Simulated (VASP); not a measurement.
# AlIn: structure and properties in VASP, part 2 of 4

Aim: relax AlIn, then compute properties on the relaxed cell. The cell is invented: it takes the structure of COD entry 9012002, Al (space group 225 there), with some of its atoms replaced by other elements, volume scaled by an estimate. It may not be a known or stable phase. Left out of this account: at least 1 further run (elastic: elastic constants of a metal on too coarse a mesh).

VASP 6.6.1, plane waves and PAW; the level of theory is named at each step.

Still holding for the runs below: The k-mesh is coarse for a metal.

So far. Step 2 (Full relaxation (PBE + D3(BJ))): It ends with forces that vanish by symmetry and a pressure of 0.02 GPa. Step 3 (Second relaxation): It ends with forces that vanish by symmetry and a pressure of 0.04 GPa. The volume moved by under 0.01 %: the run met its threshold at the first step. The relaxed cell has a = 3.140, c = 14.883 Å (conventional setting).

### Step 4. Density, ELF and potential (PBE + D3(BJ))

Level of this step: PBE with D3(BJ); plane waves and PAW (In_d, Al); invented cell (VASP).

The relaxed cell gets a fresh self-consistent run, on a basis set for its own volume, to fix the density and to check the remaining stress.

The input, INCAR:

```
SYSTEM = AlIn
PREC = Accurate
ENCUT = 400
EDIFF = 1E-06
NELM = 100
ISMEAR = 1
SIGMA = 0.2
LREAL = .FALSE.
ALGO = Normal
GGA = PE
IVDW = 12
NBANDS = 14
LORBIT = 11
LWAVE = .FALSE.
LCHARG = .TRUE.
ISIF = 2
LELF = .TRUE.
LVHAR = .TRUE.
```

The input, POSCAR:

```
AlIn
1.0
    1.5700117919      0.9064465109      4.9610481881
   -1.5700117919      0.9064465109      4.9610481881
    0.0000000000     -1.8128930218      4.9610481881
In Al
1 1
Direct
    0.5000000000      0.5000000000      0.5000000000
    0.0000000000      0.0000000000      0.0000000000
```

The input, KPOINTS:

```
Automatic mesh
0
Gamma
7 7 7
0 0 0
```

PAW data sets: In_d and Al (PBE family, release 64).

The run is started by

```
> mpirun -np 1 vasp_std
```

The log of the run:

```text
[... set-up lines as in an earlier step ...]
 entering main loop
       N       E                     dE             d eps       ncg     rms          rms(c)
[... 11 cycles as in an earlier step ...]
   1 F= -.66177042E+01 E0= -.66165133E+01  d E =-.357248E-02
```

The job ended after 12 s (1 MPI rank of Intel Xeon 6975P-C (Granite Rapids), shared host; peak memory 0.21 GiB).

From OUTCAR (step 4):

```text
The static configuration has the point symmetry D_3d.

 Found     44 irreducible k-points:

   NELECT =      16.0000    total number of electrons

 E-fermi :   7.8571

 Edisp (eV)   -0.67198

[... 20 parts as in an earlier step ...]
```

This step gave:

```yaml
scf_cycles: 11
```

Valence electrons inside each PAW sphere by angular momentum. Sphere charges, by row:

```csv
atom,s (e),p (e),d (e),tot (e)
In1,0.955,0.63,9.868,11.45
Al2,0.479,0.259,0,0.737
```

Electrostatic potential energy in the ac plane of the conventional cell at fractional y = 0.000, with atoms of In and Al within 0.2 Å of it. With pseudopotentials it is smooth inside the atoms' cores, unlike the true potential.

Ten even steps from '_' (-76 eV) to '@' (2 eV), each cell a mean:
```
..::==##%%@@@@@@@@@@%%**--::
%%%%@@@@@@@@@@@@@@@@@@@@%%%%
@@@@@@@@@@@@@@@@@@@@@@@@@@@@
@@@@@@@@@@%%######%%@@@@@@@@
@@@@@@@@@@%%####%%%%@@@@@@@@
@@@@@@@@@@@@@@@@@@@@@@@@@@@@
@@@@@@@@@@@@@@@@@@@@@@@@@@@@
@@@@@@@@@@%%%%%%%%@@@@@@@@@@
@@@@@@@@@@@@%%%%%%@@@@@@@@@@
@@@@@@@@@@@@@@@@@@@@@@@@@@@@
++++##%%@@@@@@@@@@@@@@%%**++
____..==##@@@@@@@@%%**--____
____::++##@@@@@@@@@@##==..__
####%%@@@@@@@@@@@@@@@@%%%%##
@@@@@@@@@@@@@@@@@@@@@@@@@@@@
@@@@@@@@@@%%%%%%%%@@@@@@@@@@
@@@@@@@@@@@@%%%%%%@@@@@@@@@@
@@@@@@@@@@@@@@@@@@@@@@@@@@@@
@@@@@@@@@@@@@@@@@@@@@@@@@@@@
@@@@@@@@@@%%######%%@@@@@@@@
@@@@@@@@@@%%####%%%%@@@@@@@@
@@@@@@@@@@@@@@@@@@@@@@@@@@@@
####%%@@@@@@@@@@@@@@@@%%%%##
____--**%%@@@@@@@@@@%%++::__
```
Columns run along a (3.1 Å; values clipped at the 3rd and 97th percentile), rows up along c (14.9 Å), edges of the conventional cell, whose origin can differ from the input's. Atoms in or near the plane, at fractional coordinates: In at (0.00, 0.50), Al at (0.00, 0.00).

Valence density in the ac plane of the conventional cell at fractional y = 0.000, with atoms of In and Al within 0.2 Å of it. It is the smooth field of the valence electrons, not physical close to the nuclei.

Ten steps, logarithmic in the rise over the least value, from '0' (0.04 × 1e0 e/Å³) to '9' (9.05 × 1e0 e/Å³), each cell a mean:
```
01122111112111
22211111111122
11112222222111
11122344332211
11122333332211
00111222211110
00111112111110
11111222221111
11111222211111
22111111111112
65432111122355
99864221234789
98753221224689
44322111112234
11111111111111
11111222221111
11111222211111
00111111111110
01112222221111
11122344332211
11122333332211
11111122211111
22221111111222
00122111112110
```
Columns run along a (3.1 Å), rows up along c (14.9 Å), edges of the conventional cell, whose origin can differ from the input's. Atoms in or near the plane, at fractional coordinates: In at (0.00, 0.50), Al at (0.00, 0.00).

ELF in the ac plane of the conventional cell at fractional y = 0.000, with atoms of In and Al within 0.2 Å of it. It is the smooth field of the valence electrons, not physical close to the nuclei.

Values, 24 rows by 14 columns, each cell a mean:
```
0.24 0.29 0.45 0.60 0.63 0.57 0.50 0.47 0.51 0.60 0.63 0.56 0.39 0.27
0.58 0.58 0.57 0.53 0.47 0.39 0.34 0.33 0.35 0.42 0.49 0.55 0.58 0.58
0.40 0.39 0.37 0.34 0.30 0.28 0.27 0.27 0.27 0.29 0.31 0.35 0.38 0.39
0.29 0.29 0.28 0.26 0.28 0.32 0.33 0.34 0.33 0.31 0.27 0.27 0.29 0.29
0.23 0.24 0.25 0.25 0.27 0.30 0.32 0.33 0.32 0.29 0.26 0.25 0.25 0.23
0.15 0.16 0.21 0.26 0.29 0.32 0.33 0.34 0.33 0.31 0.28 0.24 0.19 0.16
0.19 0.21 0.27 0.36 0.44 0.52 0.55 0.57 0.55 0.50 0.42 0.33 0.25 0.20
0.35 0.38 0.46 0.54 0.61 0.65 0.66 0.67 0.66 0.64 0.59 0.52 0.43 0.37
0.42 0.44 0.49 0.55 0.60 0.62 0.61 0.61 0.62 0.62 0.59 0.53 0.47 0.43
0.34 0.35 0.37 0.39 0.42 0.43 0.43 0.43 0.43 0.43 0.41 0.38 0.36 0.34
0.27 0.28 0.31 0.31 0.29 0.29 0.30 0.29 0.30 0.29 0.30 0.31 0.30 0.27
0.09 0.06 0.13 0.27 0.33 0.27 0.27 0.28 0.26 0.29 0.33 0.23 0.09 0.05
0.11 0.10 0.18 0.29 0.32 0.27 0.27 0.28 0.27 0.28 0.32 0.27 0.15 0.10
0.30 0.30 0.32 0.31 0.31 0.32 0.32 0.31 0.32 0.31 0.31 0.31 0.31 0.30
0.37 0.38 0.41 0.44 0.47 0.49 0.49 0.49 0.49 0.48 0.46 0.43 0.40 0.38
0.42 0.44 0.50 0.57 0.62 0.64 0.64 0.63 0.64 0.64 0.61 0.55 0.48 0.43
0.31 0.34 0.41 0.50 0.58 0.63 0.66 0.66 0.65 0.62 0.56 0.47 0.38 0.33
0.16 0.18 0.24 0.31 0.39 0.46 0.49 0.50 0.49 0.44 0.37 0.29 0.21 0.17
0.16 0.18 0.22 0.25 0.28 0.29 0.30 0.31 0.30 0.29 0.27 0.24 0.20 0.17
0.25 0.26 0.26 0.25 0.28 0.32 0.34 0.34 0.33 0.30 0.27 0.25 0.26 0.25
0.31 0.31 0.30 0.27 0.27 0.30 0.32 0.32 0.32 0.29 0.27 0.28 0.30 0.31
0.46 0.45 0.42 0.38 0.33 0.30 0.28 0.27 0.28 0.31 0.35 0.39 0.43 0.45
0.55 0.57 0.59 0.58 0.53 0.44 0.38 0.36 0.39 0.47 0.55 0.59 0.59 0.56
0.13 0.18 0.37 0.57 0.65 0.60 0.53 0.50 0.54 0.62 0.64 0.53 0.30 0.16
```
Columns run along a (3.1 Å), rows up along c (14.9 Å), edges of the conventional cell, whose origin can differ from the input's. Atoms in or near the plane, at fractional coordinates: In at (0.00, 0.50), Al at (0.00, 0.00).

In this run the pressure is 0.04 GPa, small enough to go on; single stress components reach 0.07 GPa.

### Step 5. Bands along the symmetry lines (PBE + D3(BJ))

Levels along the symmetry lines show where the bands peak and cross; KPOINTS_OPT computes them in the converged potential.

The input, INCAR:

```
SYSTEM = AlIn
PREC = Accurate
ENCUT = 400
EDIFF = 1E-06
NELM = 100
ISMEAR = 1
SIGMA = 0.2
LREAL = .FALSE.
ALGO = Normal
GGA = PE
IVDW = 12
NBANDS = 20
LORBIT = 11
LWAVE = .FALSE.
LCHARG = .FALSE.
```

POSCAR is that of step 4.

KPOINTS is that of step 4.

The input, KPOINTS_OPT:

```
Line mode
16
Line-mode
Reciprocal
  0.00000000   0.00000000   0.00000000 GAMMA
  0.50000000   0.00000000   0.00000000 L

  0.50000000   0.00000000   0.00000000 L
  0.50000000   0.18892262  -0.18892262 B1

  0.81107738   0.50000000   0.18892262 B
  0.50000000   0.50000000   0.50000000 Z

  0.50000000   0.50000000   0.50000000 Z
  0.00000000   0.00000000   0.00000000 GAMMA

  0.00000000   0.00000000   0.00000000 GAMMA
  0.34446131   0.00000000  -0.34446131 X

  0.65553869   0.34446131   0.00000000 Q
  0.50000000   0.50000000   0.00000000 F

  0.50000000   0.50000000   0.00000000 F
  0.65553869   0.65553869   0.18892262 P1

  0.65553869   0.65553869   0.18892262 P1
  0.50000000   0.50000000   0.50000000 Z

  0.50000000   0.00000000   0.00000000 L
  0.81107738   0.34446131   0.34446131 P
```

The run is started by

```
> mpirun -np 1 vasp_std
```

The log of the run:

```text
[... set-up lines as in an earlier step ...]
 entering main loop
       N       E                     dE             d eps       ncg     rms          rms(c)
DAV:   1     0.968882660294E+02    0.96888E+02   -0.55560E+03  1836   0.754E+02
DAV:   2     0.200208265716E+00   -0.96688E+02   -0.89186E+02  1904   0.229E+02
DAV:   3    -0.587460666397E+01   -0.60748E+01   -0.60175E+01  2192   0.534E+01
DAV:   4    -0.601989707328E+01   -0.14529E+00   -0.14515E+00  2164   0.783E+00
DAV:   5    -0.602625889037E+01   -0.63618E-02   -0.63611E-02  2444   0.165E+00    0.365E+00
DAV:   6    -0.596170375344E+01    0.64555E-01   -0.72836E-02  2424   0.431E+00    0.195E+00
DAV:   7    -0.594737430809E+01    0.14329E-01   -0.21200E-02  2532   0.174E+00    0.345E-01
DAV:   8    -0.594597900808E+01    0.13953E-02   -0.16272E-03  2512   0.407E-01    0.168E-01
DAV:   9    -0.594572125516E+01    0.25775E-03   -0.21379E-04  1968   0.100E-01    0.343E-02
DAV:  10    -0.594572223505E+01   -0.97990E-06   -0.11817E-05  2412   0.205E-02    0.147E-02
DAV:  11    -0.594572245678E+01   -0.22172E-06   -0.78542E-07  1308   0.941E-03
   1 F= -.66177041E+01 E0= -.66165133E+01  d E =-.357250E-02
 Start KPOINTS_OPT (optional k-point list driver)
k-point batch [1-44\144]
       N       E                     dE             ncg
DAV:   1     0.258869205320E+04   -0.16455E+05     1840
DAV:   2    -0.158345949075E+04   -0.41722E+04     1892
DAV:   3    -0.186325242816E+04   -0.27979E+03     2208
DAV:   4    -0.187011256828E+04   -0.68601E+01     2204
DAV:   5    -0.187044874479E+04   -0.33618E+00     2496
DAV:   6    -0.187045585960E+04   -0.71148E-02     2300
DAV:   7    -0.187045592404E+04   -0.64444E-04     2496
DAV:   8    -0.187045592451E+04   -0.47363E-06     1820
[...]
k-point batch [133-144\144]
       N       E                     dE             ncg
DAV:   1     0.150395676612E+05   -0.62817E+04      496
DAV:   2     0.139639808552E+05   -0.10756E+04      488
DAV:   3     0.138950151738E+05   -0.68966E+02      556
DAV:   4     0.138933079916E+05   -0.17072E+01      576
DAV:   5     0.138932294974E+05   -0.78494E-01      656
DAV:   6     0.138932274523E+05   -0.20451E-02      656
DAV:   7     0.138932274357E+05   -0.16642E-04      652
DAV:   8     0.138932274356E+05   -0.15118E-06      492
```

Run time: 45 s. Hardware: 1 MPI rank; peak memory 0.22 GiB.

OUTCAR, selected parts (step 5):

```text
   k-points           NKPTS =     44   k-points in BZ     NKDIM =     44   number of bands    NBANDS=     20

   NELECT =      16.0000    total number of electrons

 E-fermi :   7.8571

 k-point     2 :       0.1429   -0.0000    0.0000
  band No.  band energies     occupation
    ...
      4      -6.6233      2.00000
      5      -6.5714      2.00000
      6      -2.0165      2.00000
      7       3.8989      2.00000
      8       5.1044      2.00000
      9      13.1794      0.00000
     10      15.4106      0.00000
     11      15.9978      0.00000
     12      17.1167      0.00000
     13      17.5338      0.00000
    ...

 Edisp (eV)   -0.67198

  Total       0.01653     0.01653    -0.00520    -0.00000     0.00000     0.00000
  in kB       0.62501     0.62501    -0.19651    -0.00000     0.00000     0.00000
  external pressure =        0.35 kB  Pullay stress =        0.00 kB

 POSITION                                       TOTAL-FORCE (eV/Angst)
 -----------------------------------------------------------------------------------
      0.00000      0.00000      7.44157        -0.000000      0.000000      0.000000
      0.00000      0.00000      0.00000         0.000000     -0.000000     -0.000000
 -----------------------------------------------------------------------------------
    total drift:                                0.000000     -0.000000      0.000000

  FREE ENERGIE OF THE ION-ELECTRON SYSTEM (eV)
  ---------------------------------------------------
  free  energy   TOTEN  =        -6.6177041421 eV

  energy  without entropy=       -6.6141316406  energy(sigma->0) =       -6.61651331

[... 11 parts as in an earlier step ...]

[... 5 further parts left out ...]
```

Spin-orbit coupling is off here; it can split and shift levels that hold much weight on In by tenths of an eV or more.

Numbers from this step:

```
bands    : 20
pressure : 0.03512 GPa
```

Electronic bands along the path, in eV, zero at the Fermi level; # counts the bands kept in this run:

```csv
point,#1,#2,#3,#4,#5,#6,#7
Γ,-10.32,-3.82,-3.77,8.80,8.80,10.86,10.86
0.47 of the way,-9.12,-3.61,-1.66,2.49,5.52,6.70,8.20
L,-4.80,-4.70,-0.74,-0.26,3.26,3.82,5.80
0.47 of the way,-4.28,-4.24,-0.22,0.14,1.94,2.10,3.83
B1,-3.01,-2.51,-2.22,-2.16,1.64,1.90,5.53
jump to B,-3.01,-2.51,-2.22,-2.16,1.64,1.90,5.53
0.47 of the way,-7.26,-6.53,2.09,2.25,5.23,5.39,6.14
Z,-9.04,-8.29,3.53,4.24,9.24,9.24,9.40
0.47 of the way,-9.88,-6.75,-0.02,8.14,8.92,8.92,10.07
Γ,-10.32,-3.82,-3.77,8.80,8.80,10.86,10.86
0.53 of the way,-8.13,-1.83,-1.62,1.64,2.46,3.99,4.27
X,-3.08,-2.62,-2.39,-0.90,-0.09,3.32,3.82
jump to Q,-3.08,-2.62,-2.39,-0.90,-0.09,3.32,3.82
0.53 of the way,-4.07,-3.64,-2.21,-1.33,1.33,5.24,7.07
F,-4.36,-4.01,-2.58,-1.57,4.23,4.88,6.38
0.47 of the way,-4.32,-3.97,-3.12,-0.95,4.28,4.63,6.46
P1,-4.29,-4.00,-3.72,0.23,4.03,4.45,6.59
0.47 of the way,-7.72,-6.96,1.79,4.88,5.05,5.78,5.91
Z,-9.04,-8.29,3.53,4.24,9.24,9.24,9.40
jump to L,-4.80,-4.70,-0.74,-0.26,3.26,3.82,5.80
0.47 of the way,-4.63,-4.57,-2.27,1.42,1.96,5.03,5.45
P,-4.29,-4.00,-3.72,0.23,4.03,4.45,6.59
```

Of the projections kept (In, Al), the largest for each band there, as a share of the weight inside these atoms' spheres; weight between the spheres isn't counted:

```csv
point,#1,#2,#3,#4,#5,#6,#7
Γ,In 0.76,In 0.71,In 0.62,Al 0.74,Al 0.74,In 1.00,In 1.00
L,In 0.55,In 0.85,In 0.75,In 0.61,In 0.75,In 0.55,Al 0.89
B1,In 0.94,Al 0.69,In 0.55,In 0.83,In 0.62,In 0.72,In 0.52
B,In 0.94,Al 0.69,In 0.55,In 0.83,In 0.62,In 0.72,In 0.52
Z,In 0.95,Al 0.73,In 0.83,In 0.51,Al 0.89,Al 0.89,In 1.00
Γ,In 0.76,In 0.71,In 0.62,Al 0.74,Al 0.74,In 1.00,In 1.00
```

The electronic bands as a text plot (rows in eV, shown from -8.0 to 6.9 only; labels by their first letter):

```
    6.6 | * ** *        ***** *        **      * * *****  *   ***
    6.0 |     ****      ****     *       *      **      ** *   *
    5.3 |  *    * *   **  ****          *       ***    ***    *
    4.7 |    *    ****       *          *       *  ** ** ***   **
    4.1 |        ** **   **  ****        **    *    **  *  ****
    3.5 |   * *  ***     *    ***        * *   *   *      * **  *
    2.9 |          *    *   *              *  *               *
    2.2 |      **   *      *     *        * * *   *    *       *
    1.6 |    *        **                  ****           *     *
    1.0 |       *    **   *                ***        *
    0.4 |     **    **    *       *          **  *            * *
   -0.2 |        *****   *                  * ***    *  *
   -0.9 |     *  **                *       *** *
   -1.5 |    * **     * *                 ** *  *****  *      *
   -2.1 |   *          *                  *   ** **
   -2.7 |  *   *      **            *   **    ***  **          *
   -3.3 |**  ** *     *               **       ***   **         *
   -4.0 |****       **  *            **       *  *****          *
   -4.6 |        ***                *              ** *       ***
   -5.2 |                *                   *         *
   -5.8 |       *        **        *                   *
   -6.4 |                 **                *           *
   -7.1 |      *           **     *                     **
   -7.7 |                   **   *         *             ***
         Γ       L    B|B       Z    Γ        X|Q   FP      Z|L P
```

There is no gap at this level.

[end of part 2 of 4]

[Lines on the potential files, build, host, timing and source positions are cut from VASP's logs without a mark.]

[Logs are printed without paths, hosts, clocks, repeated set-up lines and the standing remarks that a program may print on its own settings, such as how far it seeks lower states.]

[Hosts, paths, dates, database ids (printed as entryN), source tags and the programs' standing remarks are cut or masked in the printed files.]

[A measured line is paired with the nearest computed mode of its activity, which favours agreement.]

[In band tables of VASP the shares of atoms and orbitals are scaled to a sum of 1 inside the atoms' spheres.]
